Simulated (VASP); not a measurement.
# PtF2: band edges, masses and strain

Wanted: where the band edges of PtF2 lie, how heavy the carriers are and how strain moves the gap. The cell is generated by rule, not measured, and may not be a known phase.

Method: PBEsol; plane waves and PAW (Pt, F), in the first sound run; inputs show where later runs differ, in VASP 6.6.1.

The structure was built from a prototype and need not be the compound's stable phase.

**1. Starting point**

The structure is trigonal, space group P-3m1 (No. 164). The conventional cell has a = 2.942 Å, b = 2.942 Å, c = 5.302 Å, α = 90.00°, β = 90.00°, γ = 120.00°. Nearest to Pt lie 6 F at 2.08 Å. Nearest to F lie 3 Pt at 2.08 Å. Farther neighbours and most contacts between anions are not listed.

**2. Relaxation of the atoms**

The cell is kept as given; the atoms are relaxed first, so that no residual force shifts the band edges.

INCAR

```
SYSTEM = PtF2
PREC = Accurate
ENCUT = 520
EDIFF = 1E-06
NELM = 100
ISMEAR = 0
SIGMA = 0.02
LREAL = .FALSE.
ALGO = Normal
GGA = PS
NBANDS = 18
LASPH = .TRUE.
LORBIT = 11
LWAVE = .FALSE.
LCHARG = .FALSE.
KPAR = 4
IBRION = 2
NSW = 40
ISIF = 2
EDIFFG = -0.005
```

POSCAR

```
PtF2
1.0
    2.9415618190      0.0000000000      0.0000000000
   -1.4707809090      2.5474672620      0.0000000000
    0.0000000000      0.0000000000      5.3017800000
Pt F
1 2
Direct
    0.0000000000      0.0000000000      0.0000000000
    0.3333333330      0.6666666670      0.2265070000
    0.6666666670      0.3333333330      0.7734930000
```

KPOINTS

```
Automatic mesh
0
Gamma
10 10 6
0 0 0
```

The projector-augmented-wave data sets are Pt and F (PBE family, release 64).

Started as:

```
$ mpirun -np 4 vasp_std
```

The program printed:

```text
[banner, memory and clock lines left out]
running    4 mpi-ranks, on    1 nodes
 distrk:  each k-point on    1 cores,    4 groups
 distr:  one band on    1 cores,    1 groups

 POSCAR found type information on POSCAR PtF
 POSCAR found :  2 types and       3 ions
|                                                                             |
|               ----> ADVICE to this user running VASP <----                  |
|                                                                             |
|     You enforced a specific xc type in the INCAR file but a different       |
|     [... a line on the potential file left out ...]
|     I HOPE YOU KNOW WHAT YOU ARE DOING!                                     |
|                                                                             |

 LDA part: xc-table for (Slater+PW92), standard interpolation
 POSCAR, INCAR and KPOINTS ok, starting setup
 FFT: planning ... GRIDC
 FFT: planning ... GRID_SOFT
 FFT: planning ... GRID
 WAVECAR not read
 entering main loop
       N       E                     dE             d eps       ncg     rms          rms(c)
DAV:   1     0.151794993221E+03    0.15179E+03   -0.13756E+04  2672   0.127E+03
DAV:   2    -0.541230533737E+01   -0.15721E+03   -0.15357E+03  3004   0.306E+02
DAV:   3    -0.116303022323E+02   -0.62180E+01   -0.61505E+01  3020   0.606E+01
DAV:   4    -0.116710689402E+02   -0.40767E-01   -0.40753E-01  2886   0.528E+00
DAV:   5    -0.116714285909E+02   -0.35965E-03   -0.35964E-03  2816   0.503E-01    0.273E+01
DAV:   6    -0.106326628789E+02    0.10388E+01   -0.46581E+00  2748   0.240E+01    0.197E+01
DAV:   7    -0.105649192176E+02    0.67744E-01   -0.88464E-01  2698   0.114E+01    0.945E+00
DAV:   8    -0.105255213568E+02    0.39398E-01   -0.90417E-02  2838   0.366E+00    0.778E-01
DAV:   9    -0.105250496429E+02    0.47171E-03   -0.12581E-02  2730   0.983E-01    0.310E-01
DAV:  10    -0.105249798837E+02    0.69759E-04   -0.57145E-04  2796   0.273E-01    0.732E-02
DAV:  11    -0.105249739892E+02    0.58945E-05   -0.89527E-05  2830   0.771E-02    0.707E-02
DAV:  12    -0.105249793455E+02   -0.53563E-05   -0.13126E-05  2688   0.366E-02    0.274E-02
DAV:  13    -0.105249788916E+02    0.45398E-06   -0.62004E-07  1976   0.800E-03
   1 F= -.10524979E+02 E0= -.10523560E+02  d E =-.105250E+02
 curvature:   0.00 expect dE= 0.000E+00 dE for cont linesearch  0.000E+00
 trial: gam= 0.00000 g(F)=  0.974E+00 g(S)=  0.000E+00 ort = 0.000E+00 (trialstep = 0.100E+01)
 search vector abs. value=  0.974E+00
 bond charge predicted
       N       E                     dE             d eps       ncg     rms          rms(c)
DAV:   1    -0.105418715451E+02   -0.16892E-01   -0.34128E+02  2592   0.158E+02    0.856E+00
DAV:   2    -0.112429785148E+02   -0.70111E+00   -0.85208E+00  2820   0.230E+01    0.559E+00
DAV:   3    -0.111855811398E+02    0.57397E-01   -0.26053E-01  3086   0.624E+00    0.286E+00
DAV:   4    -0.111798499360E+02    0.57312E-02   -0.40070E-02  2724   0.209E+00    0.993E-01
DAV:   5    -0.111802689698E+02   -0.41903E-03   -0.32879E-03  2788   0.529E-01    0.134E-01
DAV:   6    -0.111800632614E+02    0.20571E-03   -0.29515E-04  2840   0.182E-01    0.553E-02
DAV:   7    -0.111800319683E+02    0.31293E-04   -0.12638E-04  2734   0.116E-01    0.159E-02
DAV:   8    -0.111800331901E+02   -0.12218E-05   -0.14664E-05  2708   0.327E-02    0.213E-03
DAV:   9    -0.111800332541E+02   -0.64033E-07   -0.16044E-07  1508   0.333E-03
   2 F= -.11180033E+02 E0= -.11179322E+02  d E =-.655054E+00
[...]
3 F= -.11293862E+02 E0= -.11293258E+02  d E =-.768883E+00
[...]
4 F= -.11295124E+02 E0= -.11294551E+02  d E =-.770145E+00
[...]
5 F= -.11294992E+02 E0= -.11294431E+02  d E =-.770013E+00
[...]
6 F= -.11295106E+02 E0= -.11294540E+02  d E =-.113613E-03
 trial-energy change:   -0.000114  1 .order   -0.000112   -0.000154   -0.000070
 step:   2.0854(harm=  2.0854)  dis= 0.00376  next Energy=   -11.295133 (dE=-0.141E-03)
 bond charge predicted
       N       E                     dE             d eps       ncg     rms          rms(c)
DAV:   1    -0.112950622261E+02    0.43776E-04   -0.41461E-02  2596   0.181E+00    0.697E-02
DAV:   2    -0.112951399328E+02   -0.77707E-04   -0.84654E-04  2870   0.241E-01    0.356E-02
DAV:   3    -0.112951384972E+02    0.14355E-05   -0.48953E-06  3128   0.267E-02    0.157E-02
DAV:   4    -0.112951383172E+02    0.17998E-06   -0.28390E-06  1826   0.183E-02
   7 F= -.11295138E+02 E0= -.11294568E+02  d E =-.146168E-03
 curvature:  -1.04 expect dE=-0.150E-06 dE for cont linesearch -0.150E-06
 trial: gam=-0.03161 g(F)=  0.144E-06 g(S)=  0.000E+00 ort = 0.441E-05 (trialstep = 0.133E+01)
 search vector abs. value=  0.254E-09
 reached required accuracy - stopping structural energy minimisation
```

Wall time 63 s (4 MPI ranks of Intel Xeon Platinum 8259CL at 2.50GHz (Skylake/Cascade Lake), shared host); peak memory 0.76 GiB.

Lines that name or quote the potential files are left out of all logs, and their timing lines are given in words.

Parts of OUTCAR (step 2):

```text
ion  position               nearest neighbor table
   1  0.000  0.000  0.000-   2 2.08   3 2.08   2 2.08   3 2.08   3 2.08   2 2.08
   2  0.333  0.667  0.227-   1 2.08   1 2.08   1 2.08
   3  0.667  0.333  0.773-   1 2.08   1 2.08   1 2.08

  LATTYP: Found a hexagonal cell.
 ALAT       =     2.9415618190
 C/A-ratio  =     1.8023690564

 Subroutine GETGRP returns: Found 12 space group operations
 (whereof 12 operations were pure point group operations)

The static configuration has the point symmetry D_3d.

 Found     72 irreducible k-points:

   k-points           NKPTS =     72   k-points in BZ     NKDIM =     72   number of bands    NBANDS=     18

   dimension x,y,z NGX =    24 NGY =   24 NGZ =   40
   dimension x,y,z NGXF=    48 NGYF=   48 NGZF=   80

   ENCUT  =  520.0 eV  38.22 Ry    6.18 a.u.   5.47  5.47  9.86*2*pi/ulx,y,z

   NELECT =      24.0000    total number of electrons

 k-points in reciprocal lattice and weights: Automatic mesh
   0.00000000  0.00000000  0.00000000       0.002
   0.10000000  0.00000000  0.00000000       0.010
   0.20000000  0.00000000  0.00000000       0.010
   0.30000000  0.00000000  0.00000000       0.010
   0.40000000 -0.00000000  0.00000000       0.010
   0.50000000  0.00000000  0.00000000       0.005
   0.10000000  0.10000000  0.00000000       0.010
   0.20000000  0.10000000  0.00000000       0.020
   0.30000000  0.10000000  0.00000000       0.020
[...]
0.40000000  0.20000000  0.50000000       0.010
   0.30000000  0.30000000  0.50000000       0.010

 average (electrostatic) potential at core
       1 -70.1504       2 -76.4929       3 -76.4929

 E-fermi :   3.4265

 k-point     1 :       0.0000    0.0000    0.0000
  band No.  band energies     occupation
    ...
      9       0.5801      2.00000
     10       1.1917      2.00000
     11       1.1917      2.00000
     12       3.0891      2.00000
     13       3.0891      2.00000
     14       3.6313      0.00000
     15      10.7557      0.00000
     16      14.0526      0.00000
     17      21.0579      0.00000
     18      22.3851      0.00000

 k-point     2 :       0.1000    0.0000    0.0000
  band No.  band energies     occupation
    ...
      9       0.6459      2.00000
     10       1.1616      2.00000
     11       1.3484      2.00000
     12       3.0863      2.00000
     13       3.1459      2.00000
     14       4.0499      0.00000
     15      11.2678      0.00000
     16      14.1132      0.00000
     17      20.7992      0.00000
     18      21.4224      0.00000

 k-point     3 :       0.2000    0.0000    0.0000
  band No.  band energies     occupation
    ...
      9       0.5444      2.00000
     10       1.3810      2.00000
     11       1.7433      2.00000
     12       3.1317      2.00000
     13       3.2908      2.00000
     14       4.9736      0.00000
     15      12.5581      0.00000
     16      14.3486      0.00000
     17      18.2205      0.00000
     18      21.4637      0.00000

  Total        1.4182090      1.4182090     -0.0190895      0.0000000      0.0000000     -0.0000000
  in kB       57.1929545     57.1929545     -0.7698340      0.0000000      0.0000000     -0.0000000
  external PRESSURE =      37.8720250 kB  Pullay stress =       0.0000000 kB

  energy-cutoff  :      520.00
  volume of cell :       39.73
      direct lattice vectors                 reciprocal lattice vectors
     2.941561819  0.000000000  0.000000000     0.339955460  0.196273376  0.000000000
    -1.470780909  2.547467262  0.000000000     0.000000000  0.392546752  0.000000000
     0.000000000  0.000000000  5.301780000     0.000000000  0.000000000  0.188615899

 POSITION                                       TOTAL-FORCE (eV/Angst)
 -----------------------------------------------------------------------------------
      0.00000      0.00000      0.00000        -0.000000      0.000000      0.000000
     -0.00000      1.69831      1.45960         0.000000      0.000000     -0.001222
      1.47078      0.84916      3.84218        -0.000000     -0.000000      0.001222
 -----------------------------------------------------------------------------------
    total drift:                               -0.000000      0.000000     -0.000000

  FREE ENERGIE OF THE ION-ELECTRON SYSTEM (eV)
  ---------------------------------------------------
  free  energy   TOTEN  =       -11.2951383172 eV

  energy  without entropy=      -11.2939981562  energy(sigma->0) =      -11.29456824

 reached required accuracy - stopping structural energy minimisation

 total charge
# of ion       s       p       d       tot
------------------------------------------
    1        0.409   0.383   8.032   8.824
    2        1.751   4.217   0.000   5.968
    3        1.751   4.217   0.000   5.968
--------------------------------------------------
tot          3.912   8.816   8.032  20.760

[... 3 further parts left out ...]
```

CONTCAR:

```
PtF2
   1.00000000000000
     2.9415618189999999    0.0000000000000000    0.0000000000000000
    -1.4707809089999999    2.5474672620000001    0.0000000000000000
     0.0000000000000000    0.0000000000000000    5.3017799999999999
  Pt              F
     1     2
Direct
     0.0000000000000000    0.0000000000000000    0.0000000000000000
     0.3333333329999988    0.6666666670000012    0.2753036814514539
     0.6666666670000012    0.3333333329999988    0.7246963185485461
```

The PAW data sets were made with PBE, which is usual practice but a small mismatch for other functionals. The run keeps the 12 symmetry operations of its start, so it cannot find a distortion of lower symmetry.

The steps of the relaxation:

| step | energy less that of the first step (eV) | largest force (eV/Å) |
| --- | --- | --- |
| 1 | 0.0000 | 3.1767 |
| 2 | -0.6551 | 1.1359 |
| 3 | -0.7689 | 0.1120 |
| 4 | -0.7701 | 0.0119 |
| 5 | -0.7700 | 0.0374 |
| 6 | -0.7701 | 0.0169 |
| 7 | -0.7702 | 0.0012 |

The atoms that moved most (Å):

| atom | dx | dy | dz | length |
| --- | --- | --- | --- | --- |
| F3 | 0.000 | 0.000 | -0.259 | 0.259 |
| F2 | 0.000 | 0.000 | 0.259 | 0.259 |

Final coordinates:

```xyz
3
Lattice="2.9416 0.0000 0.0000 -1.4708 2.5475 0.0000 0.0000 0.0000 5.3018" Properties=species:S:1:pos:R:3 pbc="T T T"
Pt    0.0000    0.0000    0.0000
F     0.0000    1.6983    1.4596
F     1.4708    0.8492    3.8422
```

This step gave:

```yaml
scf_cycles: 50
electrons: 24
bands: 18
irreducible_k_points: 72
symmetry_operations: 12
free_energy_toten: -11.30 eV
energy_at_zero_smearing: -11.29 eV
fermi_energy: 3.426 eV
pressure: 3.787 GPa
metallic: yes
```

The relaxation ends 257 meV an atom lower, with a largest force of 0.0012 eV/Å.

(Part 1 of 3 ends here.)

[Lines on the potential files, build, host, timing and source positions are cut from VASP's logs without a mark.]

[Logs are printed without paths, hosts, clocks, repeated set-up lines and the standing remarks that a program may print on its own settings, such as how far it seeks lower states.]

[Hosts, paths, dates, database ids (printed as entryN), source tags and the programs' standing remarks are cut or masked in the printed files.]

[In band tables of VASP the shares of atoms and orbitals are scaled to a sum of 1 inside the atoms' spheres.]
